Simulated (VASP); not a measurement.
# PN: screened Coulomb integrals of an active space by constrained RPA

PN, molecule in box, 2 atoms in the cell. PBE, constrained RPA for the effective Coulomb interaction; PAW potentials N_GW, P_GW (PBE set).

Room added around the molecule (Å): 8; Target states: HOMO-2 to LUMO+1; Empty bands asked for: 182; Cutoff of the response function (eV): 80.

## Input

INCAR.step1:
```
  ENCUT = 420
  PREC = Accurate
  ISMEAR = -1
  SIGMA = 0.02
  LASPH = True
  EDIFF = 1E-7
  GGA = PE
  ALGO = Normal
  NELM = 150
  LWAVE = True
  LCHARG = False
```

INCAR.step2, as INCAR.step1 but for:
```
- NELM = 150
+ NELM = 40
+ NELMIN = 12
+ NBANDS = 187
+ LOPTICS = True
```

INCAR.step3:
```
ALGO = CRPA ; ENCUT = 420
ENCUTGW = 80 ; GGA = PE
ISMEAR = -1 ; LASPH = True
LCHARG = False ; LOCALIZED_BASIS = BLOCH
LWAVE = False ; NBANDS = 188
NCRPA_BANDS = 3 4 5 6 7 ; NTARGET_STATES = 3 4 5 6 7
PREC = Accurate ; PRECFOCK = Fast
SIGMA = 0.02
```

KPOINTS:
```
k-points
0
Gamma
  1 1 1
```

POSCAR:
```
PN
1.0
    8.0000000000      0.0000000000      0.0000000000
    0.0000000000      8.0000000000      0.0000000000
    0.0000000000      0.0000000000      9.4900000000
N P
1 1
Direct
    0.5000000000      0.5000000000      0.4214506800
    0.5000000000      0.5000000000      0.5785493200
```

Commands (each step's output is kept before the next begins):
```
cat potpaw_PBE.64/N_GW/POTCAR potpaw_PBE.64/P_GW/POTCAR > POTCAR
cp INCAR.step1 INCAR
mpirun -np 4 vasp_std > vasp.out
cp INCAR.step2 INCAR
mpirun -np 4 vasp_std > vasp.out
cp INCAR.step3 INCAR
mpirun -np 4 vasp_std > vasp.out
```

## Result

- Screened Coulomb integral, mean over all pairs of target states (eV): 8.70
- Bare Coulomb integral, mean over all pairs (eV): 10.98

Target levels:

| Band | Energy (eV) | Occupation |
|---|---|---|
| 3 | -7.89 | 1.00 |
| 4 | -7.89 | 1.00 |
| 5 | -7.28 | 1.00 |
| 6 | -2.94 | 0.00 |
| 7 | -2.94 | 0.00 |

Screened density-density integrals (eV):

| Band | 3 | 4 | 5 | 6 | 7 |
|---|---|---|---|---|---|
| 3 | 9.88 | 9.02 | 8.97 | 8.70 | 8.15 |
| 4 | 9.02 | 9.88 | 8.97 | 8.15 | 8.70 |
| 5 | 8.97 | 8.97 | 10.56 | 8.20 | 8.20 |
| 6 | 8.70 | 8.15 | 8.20 | 8.63 | 7.95 |
| 7 | 8.15 | 8.70 | 8.20 | 7.95 | 8.63 |

Screened exchange integrals (eV):

| Band | 3 | 4 | 5 | 6 | 7 |
|---|---|---|---|---|---|
| 3 | 9.88 | 0.47 | 0.45 | 1.69 | 0.36 |
| 4 | 0.47 | 9.88 | 0.45 | 0.36 | 1.69 |
| 5 | 0.45 | 0.45 | 10.56 | 0.50 | 0.50 |
| 6 | 1.69 | 0.36 | 0.50 | 8.63 | 0.38 |
| 7 | 0.36 | 1.69 | 0.50 | 0.38 | 8.63 |

Bare density-density integrals (eV):

| Band | 3 | 4 | 5 | 6 | 7 |
|---|---|---|---|---|---|
| 3 | 12.70 | 11.70 | 11.75 | 10.75 | 10.09 |
| 4 | 11.70 | 12.70 | 11.75 | 10.09 | 10.75 |
| 5 | 11.75 | 11.75 | 14.14 | 10.32 | 10.32 |
| 6 | 10.75 | 10.09 | 10.32 | 10.41 | 9.59 |
| 7 | 10.09 | 10.75 | 10.32 | 9.59 | 10.41 |

Limits: bands 3 and 4 have equal energies; bands 6 and 7 have equal energies, and equal levels are mixed arbitrarily, so single integrals with them aren't fixed.

VASP 6.6.1 took 23 s on 4 cores (AMD EPYC 9R45 (Zen 5)), a shared host.
